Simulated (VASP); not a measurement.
# ScAg20 in VASP: single point with RPBE

Aim: the single point of ScAg20 with RPBE.

Program: VASP 6.6.1. These are calculated values, not measurements. Logs are shortened: lines on timing, memory, paths and dates and some standing lists are left out, and cuts for length are marked.

**1. The cell of the first run**

The cell holds a slab with vacuum, 21 atoms: a = 8.180 Å, b = 5.784 Å, c = 26.172 Å, α = 90.00°, β = 90.00°, γ = 90.00°.

**2. Single point, RPBE**

INCAR

```
SYSTEM = ScAg20
PREC = Accurate ; ENCUT = 520
EDIFF = 1E-6 ; ISMEAR = -1
SIGMA = 0.1 ; LREAL = Auto
LASPH = .TRUE. ; NELM = 60
ALGO = Normal ; ISIF = 2
LWAVE = .FALSE. ; LCHARG = .TRUE.
LDIPOL = .TRUE. ; IDIPOL = 3
DIPOL = 0.5 0.5 0.472 ; GGA = RP
LVHAR = .TRUE. ; LVACPOTAV = .TRUE.
NBANDS = 132 ; KPAR = 4
```

KPOINTS

```
Automatic mesh
0
G
  4 5 1
  0 0 0
```

POSCAR

```
ScAg20
1.0
    8.1800000000      0.0000000000      0.0000000000
    0.0000000000      5.7841334702      0.0000000000
    0.0000000000      0.0000000000     26.1720937591
Ag Sc
20 1
Direct
    0.0000000000      0.0000000000      0.3438777227
    0.2500000000      0.2500000000      0.3991286851
    0.0086803642     -0.0013686503      0.4604945799
    0.2500000000      0.2500000000      0.5196955846
   -0.0178321764      0.0012111155      0.5775234002
    0.0000000000      0.5000000000      0.3438777227
    0.2500000000      0.7500000000      0.3991286851
    0.0086803642      0.5013686503      0.4604945799
    0.2500000000      0.7500000000      0.6163574254
   -0.0178321764      0.4987888845      0.5775234002
    0.5000000000      0.0000000000      0.3438777227
    0.7500000000      0.2500000000      0.3991286851
    0.4913196358     -0.0013686503      0.4604945799
    0.7500000000      0.2500000000      0.5149462650
    0.5178321764      0.0012111155      0.5775234002
    0.5000000000      0.5000000000      0.3438777227
    0.7500000000      0.7500000000      0.3991286851
    0.4913196358      0.5013686503      0.4604945799
    0.7500000000      0.7500000000      0.5143504498
    0.5178321764      0.4987888845      0.5775234002
    0.2500000000      0.2500000000      0.6291352517
```

Potentials or basis: VASP PAW PBE potentials, release 64 (Ag, Sc_sv).

Command:

```sh
> cat potpaw_PBE.64/Ag/POTCAR potpaw_PBE.64/Sc_sv/POTCAR > POTCAR
> mpirun -np 4 vasp_std > vasp.out
```

OUTCAR:

```text
SYSTEM = ScAg20
   PREC = Accurate
   ENCUT = 520
   EDIFF = 1E-6
   ISMEAR = -1
   LREAL = Auto
   LASPH = .TRUE.
   NELM = 60
   ISIF = 2
   GGA = RP

 ion  position               nearest neighbor table
   1  0.000  0.000  0.344-   6 2.89   6 2.89   7 2.89  12 2.89  17 2.89   2 2.89   3 3.05
   2  0.250  0.250  0.399-   7 2.89   7 2.89   1 2.89  11 2.89  16 2.89   6 2.89  13 2.93   8 2.93
                            18 2.93   3 2.93   4 3.16
   3  0.009  0.999  0.460-   8 2.88   4 2.90   8 2.91  19 2.92   7 2.92   2 2.93  14 2.94  17 3.02
                            12 3.03   1 3.05   5 3.07
   4  0.250  0.250  0.520-  21 2.86   8 2.90  13 2.90  18 2.90   3 2.90  15 3.03  10 3.03  20 3.03
                             5 3.03   2 3.16
   5  0.982  0.001  0.578-   9 2.82  10 2.88  14 2.89  10 2.91  19 2.91  21 2.95   4 3.03   3 3.07

   6  0.000  0.500  0.344-   1 2.89   1 2.89   7 2.89  12 2.89  17 2.89   2 2.89   8 3.05
   7  0.250  0.750  0.399-   2 2.89   2 2.89   6 2.89  11 2.89  16 2.89   1 2.89  13 2.92   8 2.92
                            18 2.92   3 2.92
   8  0.009  0.501  0.460-   3 2.88   4 2.90   3 2.91  19 2.92   7 2.92   2 2.93  14 2.94  17 3.02
                            12 3.03   6 3.05  10 3.07
   9  0.250  0.750  0.616-   5 2.82  10 2.82  15 2.82  20 2.82  21 2.91  21 2.91
  10  0.982  0.499  0.578-   9 2.82   5 2.88  14 2.89   5 2.91  19 2.91  21 2.95   4 3.03   8 3.07

  11  0.500  0.000  0.344-  16 2.89  16 2.89  12 2.89   2 2.89  17 2.89   7 2.89  13 3.05
  12  0.750  0.250  0.399-  17 2.89  17 2.89  11 2.89  16 2.89   1 2.89   6 2.89   8 3.03   3 3.03
                            18 3.03  13 3.03  14 3.03
  13  0.491  0.999  0.460-  18 2.88   4 2.90  18 2.91  19 2.92   7 2.92   2 2.93  14 2.94  17 3.02
                            12 3.03  11 3.05  15 3.07
  14  0.750  0.250  0.515-   5 2.89  10 2.89  15 2.89  20 2.89  19 2.89  19 2.89  18 2.94   3 2.94
                            13 2.94   8 2.94  12 3.03
  15  0.518  0.001  0.578-   9 2.82  20 2.88  14 2.89  20 2.91  19 2.91  21 2.95   4 3.03  13 3.07

  16  0.500  0.500  0.344-  11 2.89  11 2.89   2 2.89  12 2.89  17 2.89   7 2.89  18 3.05
  17  0.750  0.750  0.399-  12 2.89  12 2.89  11 2.89   1 2.89  16 2.89   6 2.89  19 3.02   3 3.02
                            18 3.02   8 3.02  13 3.02
  18  0.491  0.501  0.460-  13 2.88   4 2.90  13 2.91  19 2.92   7 2.92   2 2.93  14 2.94  17 3.02
                            12 3.03  16 3.05  20 3.07
  19  0.750  0.750  0.514-  14 2.89  14 2.89   5 2.91  15 2.91  20 2.91  10 2.91   3 2.92  18 2.92
                            13 2.92   8 2.92  17 3.02
  20  0.518  0.499  0.578-   9 2.82  15 2.88  14 2.89  15 2.91  19 2.91  21 2.95   4 3.03  18 3.07

  21  0.250  0.250  0.629-   4 2.86   9 2.91   9 2.91  10 2.95  15 2.95  20 2.95   5 2.95

  LATTYP: Found a simple orthorhombic cell.
 ALAT       =     5.7841334702
 B/A-ratio  =     1.4142135624
 C/A-ratio  =     4.5248080623

  Lattice vectors:

 A1 = (   0.0000000000,  -5.7841334702,   0.0000000000)
 A2 = (   8.1800000000,   0.0000000000,   0.0000000000)
 A3 = (   0.0000000000,   0.0000000000,  26.1720937591)

Analysis of symmetry for initial positions (statically):
[... 172 lines left out ...]
  Thomas-Fermi vector in A             =   2.062315
   LORBIT       =      0    0 simple, 1 ext, 2 COOP (PROOUT), +10 PAW based schemes
   GGA     = RP    functional components
   LHFCALC =     F    Hartree Fock is set to
   AEXX    =    0.0000 exact exchange contribution
   IVDW    =     0    specifies the selected vdW correction
   LEPSILON=     F    determine dielectric tensor
   LRPA    =     F    only Hartree local field effects (RPA)
 non-spin polarized calculation
  energy-cutoff  :      520.00
  volume of cell :     1238.31
 maximum number of plane-waves:     33399
 NGX is ok and might be reduce to    64
   NGX = 31   NGY = 21   NGZ = 97

 dipolmoment           0.000000      0.000000      0.054420 electrons x Angstroem

 number of electron     230.9999966 magnetization

 dipolmoment           0.000000      0.000000     -0.215359 electrons x Angstroem

 Free energy of the ion-electron system (eV)
  ---------------------------------------------------
  ext. energy  EPLUGINS =         0.00000000
  ---------------------------------------------------
  free energy    TOTEN  =       -45.16007036 eV

  energy without entropy =      -44.83830317  energy(sigma->0) =      -44.99918677

 E-fermi :  -0.1191     XC(G=0):  -4.3848

 val. band max:       -0.1388569621   @ k =   0.0000   0.0000   0.0000
 cond. band min:      -0.0831076934   @ k =   0.2500   0.2000   0.0000
 fundamental gap:      0.0557492687
 Fermi energy:        -0.1191144648

 k-point     1 :       0.0000    0.0000    0.0000
  band No.  band energies     occupation
      1     -51.1186      2.00000
      2     -29.7876      2.00000
      3     -29.6465      2.00000
      4     -29.5743      2.00000
      5      -6.8095      2.00000
      6      -6.1106      2.00000
[... 1159 lines left out ...]
    126       1.7812      0.00000
    127       2.2262      0.00000
 [bands above 127 left out]

------------------------ aborting loop because EDIFF is reached ----------------------------------------

  FORCE on cell =-STRESS in cart. coord.  units (eV):
  Direction    XX          YY          ZZ          XY          YZ          ZX
  --------------------------------------------------------------------------------------
  -------------------------------------------------------------------------------------
  Total        0.3974709      1.5167900     -0.1297012      0.0000000      0.0000000      0.0000000
  in kB        0.5142636      1.9624832     -0.1678126      0.0000000      0.0000000      0.0000000
  external PRESSURE =       0.7696448 kB  Pullay stress =       0.0000000 kB

 VOLUME and BASIS-vectors are now :
 -----------------------------------------------------------------------------
  energy-cutoff  :      520.00
  volume of cell :     1238.31
      direct lattice vectors                 reciprocal lattice vectors
     8.180000000  0.000000000  0.000000000     0.122249389  0.000000000  0.000000000
     0.000000000  5.784133470  0.000000000     0.000000000  0.172886744  0.000000000
     0.000000000  0.000000000 26.172093759     0.000000000  0.000000000  0.038208636

 POSITION                                       TOTAL-FORCE (eV/Angst)
 -----------------------------------------------------------------------------------
      0.00000      0.00000      9.00000        -0.007333      0.021714     -0.010365
      2.04500      1.44603     10.44603        -0.000000      0.000000     -0.012253
      0.07101      5.77622     12.05211        -0.000536     -0.001428      0.001342
      2.04500      1.44603     13.60152        -0.000000      0.000000     -0.000954
      8.03413      0.00701     15.11500        -0.003406     -0.002994     -0.005954
      0.00000      2.89207      9.00000        -0.007333     -0.021714     -0.010365
[... 13 lines left out ...]
      4.23587      2.88506     15.11500         0.003406      0.002994     -0.005954
      2.04500      1.44603     16.46579        -0.000000      0.000000      0.025069
 -----------------------------------------------------------------------------------
    total drift:                               -0.000000      0.000000      0.018937

  FREE ENERGIE OF THE ION-ELECTRON SYSTEM (eV)
  ---------------------------------------------------
  free  energy   TOTEN  =       -45.1600703601 eV

  energy  without entropy=      -44.8383031705  energy(sigma->0) =      -44.99918677

 vacuum level on the upper side and lower side of the slab         3.082         3.906
```

OSZICAR:

```text
N       E                     dE             d eps       ncg     rms          rms(c)
DAV:   1     0.150525267467E+04    0.15053E+04   -0.10060E+05  2520   0.146E+03
DAV:   2     0.545340353406E+02   -0.14507E+04   -0.14048E+04  2568   0.303E+02
DAV:   3    -0.440719608688E+02   -0.98606E+02   -0.93463E+02  2816   0.718E+01
[... 22 lines left out ...]
DAV:  26    -0.451600586368E+02   -0.77003E-05   -0.41550E-07  1544   0.139E-03    0.384E-04
DAV:  27    -0.451600642420E+02   -0.56052E-05   -0.21289E-07  1500   0.122E-03    0.202E-04
DAV:  28    -0.451600685020E+02   -0.42600E-05   -0.24644E-07  1448   0.748E-04    0.176E-04
DAV:  29    -0.451600697119E+02   -0.12099E-05   -0.42242E-08  1480   0.649E-04    0.140E-04
DAV:  30    -0.451600703601E+02   -0.64818E-06   -0.24962E-08  1360   0.429E-04
   1 F= -.45160070E+02 E0= -.44999187E+02  d E =-.321767E+00
```

stdout:

```text
POSCAR found type information on POSCAR AgSc
 POSCAR found :  2 types and      21 ions
 scaLAPACK will be used
 -----------------------------------------------------------------------------
[... 23 lines left out ...]
|     Did not find any points to average over, which means that no vacuum     |
|     field-free region was found. Please increase the size of  your cell     |
|     in the dimension of the dipole correction to obtain accurate            |
|     workfunction values.                                                    |
|                                                                             |
 -----------------------------------------------------------------------------
```

Wall time 20 min (4 MPI ranks of Intel Xeon 6975P-C (Granite Rapids), shared host); peak memory 1.6 GiB.

Results:

```yaml
Free_energy: -45.1601 eV
Largest_force: 0.077 eV/Å
Band_gap_on_the_k_mesh: zero (an odd number of electrons rules out a gap without spin polarisation)
```

Forces on the atoms (eV/Å):
```
Ag  -0.007  0.022 -0.010
Ag   0.000  0.000 -0.012
Ag  -0.001 -0.001  0.001
Ag   0.000  0.000 -0.001
Ag  -0.003 -0.003 -0.006
Ag  -0.007 -0.022 -0.010
Ag   0.000  0.000 -0.056
Ag  -0.001  0.001  0.001
Ag   0.000  0.000 -0.003
Ag  -0.003  0.003 -0.006
Ag   0.007  0.022 -0.010
Ag   0.000  0.000  0.038
Ag   0.001 -0.001  0.001
Ag   0.000  0.000  0.002
Ag   0.003 -0.003 -0.006
Ag   0.007 -0.022 -0.010
Ag   0.000  0.000  0.077
Ag   0.001  0.001  0.001
Ag   0.000  0.000 -0.009
Ag   0.003  0.003 -0.006
Sc   0.000  0.000  0.025
```

Caveat: the PAW data sets were made with another functional, which shifts forces and pressure a little.
